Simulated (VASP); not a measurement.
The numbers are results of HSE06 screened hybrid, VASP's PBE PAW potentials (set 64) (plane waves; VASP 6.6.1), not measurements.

VASP input:

### POSCAR
```
NaTaO3
1
    3.9798492008     0.0000000000     0.0000000000
    0.0000000000     3.9798492008     0.0000000000
    0.0000000000     0.0000000000     3.9798492008
Na Ta O
1 1 3
Direct
  0.0000000000   0.0000000000   0.0000000000
  0.5000000000   0.5000000000   0.5000000000
  0.5000000000   0.0000000000   0.5000000000
  0.0000000000   0.5000000000   0.5000000000
  0.5000000000   0.5000000000   0.0000000000
```

### KPOINTS_OPT
```
k-points along high-symmetry lines
6
Line-mode
Reciprocal
  0.000000   0.000000   0.000000 ! GAMMA
  0.000000   0.500000   0.000000 ! X

  0.000000   0.500000   0.000000 ! X
  0.500000   0.500000   0.000000 ! M

  0.500000   0.500000   0.000000 ! M
  0.000000   0.000000   0.000000 ! GAMMA

  0.000000   0.000000   0.000000 ! GAMMA
  0.500000   0.500000   0.500000 ! R

  0.500000   0.500000   0.500000 ! R
  0.000000   0.500000   0.000000 ! X

  0.500000   0.500000   0.500000 ! R
  0.500000   0.500000   0.000000 ! M
```

### INCAR
```
# general
SYSTEM   = NaTaO3
PREC     = Accurate
ENCUT    = 500
LREAL    = .False.
LASPH    = .True.   # aspherical one-centre terms
ISYM     = 3

# electronic loop
EDIFF    = 1E-6
NELM     = 60
ALGO     = Normal
LMAXMIX  = 6   # l cut-off of mixed one-centre charges

# smearing
ISMEAR   = 0   # Gaussian
SIGMA    = 0.05   # width (eV)

# functional
GGA      = PE   # PBE
LHFCALC  = .True.
AEXX     = 0.25
HFSCREEN = 0.2
PRECFOCK = Fast

# ions
ISIF     = 2   # forces and stress, cell fixed

# output
LWAVE    = .False.
LCHARG   = .False.
```

File KPOINTS:
```
Automatic mesh
0
Gamma
4 4 4
0 0 0
```

POTCAR, in this order: Na_pv Ta_pv O (PBE.64 set). Program: vasp_std. Read from the step before: WAVECAR.

Unless said otherwise, spin-orbit coupling is left out, though it shifts the bands of the heavy elements here.

Q: Estimate the energy per atom (σ→0), pressure, band gap (over mesh and band path).

A: 
| Property | Result |
|---|---|
| energy per atom (σ→0) | -9.929 eV/atom |
| band gap (over mesh and band path) | 3.60 eV |
| pressure | -6.04 GPa |

**OSZICAR**
```
...
DAV:   6    -0.496442732699E+02    0.16046E-04   -0.81432E-05   524   0.765E-02    0.779E-02
DAV:   7    -0.496442610850E+02    0.12185E-04   -0.17958E-05   512   0.358E-02    0.431E-02
DAV:   8    -0.496442611649E+02   -0.79938E-07   -0.42090E-06   454   0.186E-02
   1 F= -.49644261E+02 E0= -.49644261E+02  d E =-.297175E-14
       N       E                     dE             ncg
       N       E                     dE             ncg
       N       E                     dE             ncg
       N       E                     dE             ncg
```

The structure comes from a computed database's NaTaO3 entry (Pm-3m); how it stands against other phases isn't given here. It was relaxed first. The cell's shape comes from a PBE relaxation.
